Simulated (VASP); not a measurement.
Calculation: PBEsol GGA, VASP's PBE PAW potentials (set 64) (plane waves; VASP).

VASP ran on this input.

INCAR:
```
SYSTEM = HgTe
PREC = Accurate
ENCUT = 500
EDIFF = 1E-6
NELM = 100
ALGO = Normal
LREAL = .FALSE.
LASPH = .TRUE.
ISMEAR = 1
SIGMA = 0.1
GGA = PS
LMAXMIX = 6
LWAVE = .FALSE.
LCHARG = .FALSE.
IBRION = 2
ISIF = 3
NSW = 30
EDIFFG = -0.01
LATTICE_CONSTRAINTS = .FALSE. .FALSE. .TRUE.
```

POSCAR:
```
HgTe
1.0
  6.6320757873   0.0000000000   0.0000000000
  0.0000000000   4.7024946306   0.0000000000
  0.0000000000   0.0000000000   4.5365242319
Hg Te
2 2
direct
  0.0000000000   0.0000000000   0.0000000000
  0.5000000000   0.5000000000   0.5000000000
  0.2500000000   0.0000000000   0.5000000000
  0.7500000000   0.5000000000   1.0000000000
```

File KPOINTS:
```
Automatic mesh
0
Gamma
5 7 7
0 0 0
```

POTCAR, in this order: Hg Te (PBE.64 set). Program: vasp_std.

Output of the run:

OSZICAR:
```
       N       E                     dE             d eps       ncg     rms          rms(c)
DAV:   1     0.232512755143E+03    0.23251E+03   -0.15480E+04  2112   0.137E+03
DAV:   2     0.379622494712E+01   -0.22872E+03   -0.22207E+03  2334   0.311E+02
DAV:   3    -0.899620954328E+01   -0.12792E+02   -0.12708E+02  2502   0.725E+01
DAV:   4    -0.917816475296E+01   -0.18196E+00   -0.18187E+00  2698   0.798E+00
DAV:   5    -0.917985788728E+01   -0.16931E-02   -0.16930E-02  2534   0.809E-01    0.101E+01
DAV:   6    -0.873861273517E+01    0.44125E+00   -0.12255E+00  2292   0.128E+01    0.793E+00
DAV:   7    -0.872858782920E+01    0.10025E-01   -0.38499E-01  2238   0.365E+00    0.290E+00
DAV:   8    -0.872260118028E+01    0.59866E-02   -0.46375E-02  2232   0.228E+00    0.839E-01
DAV:   9    -0.872250154461E+01    0.99636E-04   -0.43795E-03  2418   0.710E-01    0.263E-01
DAV:  10    -0.872241046526E+01    0.91079E-04   -0.47925E-04  2342   0.221E-01    0.528E-02
DAV:  11    -0.872242356731E+01   -0.13102E-04   -0.24089E-04  2278   0.132E-01    0.525E-02
DAV:  12    -0.872241842893E+01    0.51384E-05   -0.20977E-05  2310   0.438E-02    0.414E-02
DAV:  13    -0.872241564444E+01    0.27845E-05   -0.22284E-05  2286   0.355E-02    0.240E-02
DAV:  14    -0.872241600409E+01   -0.35964E-06   -0.27301E-06  1848   0.122E-02
   1 F= -.87224160E+01 E0= -.87223878E+01  d E =-.872242E+01
       N       E                     dE             d eps       ncg     rms          rms(c)
DAV:   1    -0.873736722869E+01   -0.14952E-01   -0.14653E+00  2112   0.818E+00    0.876E-01
DAV:   2    -0.872868358663E+01    0.86836E-02   -0.37159E-02  2376   0.193E+00    0.285E-01
DAV:   3    -0.872715252396E+01    0.15311E-02   -0.35391E-03  2256   0.460E-01    0.246E-01
DAV:   4    -0.872674974470E+01    0.40278E-03   -0.75758E-04  2298   0.194E-01    0.341E-02
DAV:   5    -0.872672326002E+01    0.26485E-04   -0.14779E-04  2364   0.119E-01    0.418E-02
DAV:   6    -0.872672347996E+01   -0.21994E-06   -0.98607E-06  2334   0.231E-02
   2 F= -.87267235E+01 E0= -.87266926E+01  d E =-.430748E-02
       N       E                     dE             d eps       ncg     rms          rms(c)
DAV:   1    -0.872925534385E+01   -0.25321E-02   -0.29916E-01  2112   0.368E+00    0.386E-01
DAV:   2    -0.872750261617E+01    0.17527E-02   -0.75056E-03  2388   0.859E-01    0.127E-01
DAV:   3    -0.872719085126E+01    0.31176E-03   -0.72107E-04  2244   0.206E-01    0.110E-01
DAV:   4    -0.872710776363E+01    0.83088E-04   -0.15464E-04  2298   0.881E-02    0.154E-02
DAV:   5    -0.872710201807E+01    0.57456E-05   -0.30266E-05  2364   0.539E-02    0.189E-02
DAV:   6    -0.872710200256E+01    0.15507E-07   -0.19346E-06  1554   0.104E-02
   3 F= -.87271020E+01 E0= -.87270695E+01  d E =-.468600E-02
       N       E                     dE             d eps       ncg     rms          rms(c)
DAV:   1    -0.873181947892E+01   -0.47175E-02   -0.49119E-01  2130   0.456E+00    0.395E-01
DAV:   2    -0.872915718116E+01    0.26623E-02   -0.85062E-03  2430   0.962E-01    0.141E-01
DAV:   3    -0.872870857130E+01    0.44861E-03   -0.10857E-03  2244   0.244E-01    0.123E-01
DAV:   4    -0.872860949939E+01    0.99072E-04   -0.18730E-04  2376   0.991E-02    0.225E-02
DAV:   5    -0.872859966854E+01    0.98308E-05   -0.53595E-05  2412   0.710E-02    0.210E-02
DAV:   6    -0.872860023055E+01   -0.56201E-06   -0.46163E-06  2190   0.192E-02
   4 F= -.87286002E+01 E0= -.87285733E+01  d E =-.149823E-02
       N       E                     dE             d eps       ncg     rms          rms(c)
DAV:   1    -0.874761004645E+01   -0.19010E-01   -0.26767E+00  2124   0.106E+01    0.908E-01
DAV:   2    -0.873297148755E+01    0.14639E-01   -0.46711E-02  2436   0.224E+00    0.330E-01
DAV:   3    -0.873050061873E+01    0.24709E-02   -0.60465E-03  2238   0.574E-01    0.286E-01
DAV:   4    -0.872995142525E+01    0.54919E-03   -0.10274E-03  2400   0.235E-01    0.534E-02
DAV:   5    -0.872989226230E+01    0.59163E-04   -0.29837E-04  2382   0.167E-01    0.492E-02
DAV:   6    -0.872989494638E+01   -0.26841E-05   -0.25722E-05  2262   0.449E-02    0.348E-02
DAV:   7    -0.872989617238E+01   -0.12260E-05   -0.34902E-06  1828   0.170E-02    0.169E-02
DAV:   8    -0.872989696990E+01   -0.79752E-06   -0.20305E-06  1608   0.129E-02
   5 F= -.87298970E+01 E0= -.87298681E+01  d E =-.279497E-02
```

File OUTCAR:
```
------------------------ aborting loop because EDIFF is reached ----------------------------------------
  FORCE on cell =-STRESS in cart. coord.  units (eV):
  Direction    XX          YY          ZZ          XY          YZ          ZX
  --------------------------------------------------------------------------------------
  Total       -0.9381251     -1.3423896     -0.0274285      0.0000000      0.0000000      0.0000000
  in kB      -10.6383406    -15.2227013     -0.3110391      0.0000000      0.0000000      0.0000000
  external PRESSURE =      -8.7240270 kB  Pullay stress =       0.0000000 kB
  volume of cell :      141.29
      direct lattice vectors                 reciprocal lattice vectors
     6.632075787  0.000000000  0.000000000     0.150782354  0.000000000  0.000000000
     0.000000000  4.702494631  0.000000000     0.000000000  0.212653087  0.000000000
     0.000000000  0.000000000  4.530223742     0.000000000  0.000000000  0.220739649
 POSITION                                       TOTAL-FORCE (eV/Angst)
 -----------------------------------------------------------------------------------
      6.60535      0.00000      0.00000         0.009356     -0.000000      0.000000
      3.28931      2.35125      2.26511         0.009356      0.000000      0.000000
      1.68475      0.00000      2.26511        -0.009356     -0.000000     -0.000000
      5.00079      2.35125      0.00000        -0.009356     -0.000000     -0.000000
 -----------------------------------------------------------------------------------
    total drift:                                0.000643      0.000000     -0.000001
  FREE ENERGIE OF THE ION-ELECTRON SYSTEM (eV)
  ---------------------------------------------------
  free  energy   TOTEN  =        -8.7298969699 eV

  energy  without entropy=       -8.7298102647  energy(sigma->0) =       -8.72986807

 reached required accuracy - stopping structural energy minimisation
```
(Selected blocks of OUTCAR.)

### CONTCAR
```
HgTe
   1.00000000000000
     6.6320757872999998    0.0000000000000000    0.0000000000000000
     0.0000000000000000    4.7024946306000004    0.0000000000000000
     0.0000000000000000    0.0000000000000000    4.5302237415953730
  Hg              Te
     2     2
Direct
     0.9959696528184377    0.0000000000000000    0.0000000000000000
     0.4959696528184377    0.5000000000000000    0.5000000000000000
     0.2540303471815623    0.0000000000000000    0.5000000000000000
     0.7540303471815623    0.5000000000000000    0.0000000000000000
```

The compound is HgTe in the zinc blende structure. This is a bulk cell without surfaces or vacuum that stands for a (110) film: the first two axes are held at an in-plane strain of about +2 % each, and only the third, normal to the film, relaxes. Symmetry was kept, so distortions that lower it aren't found.
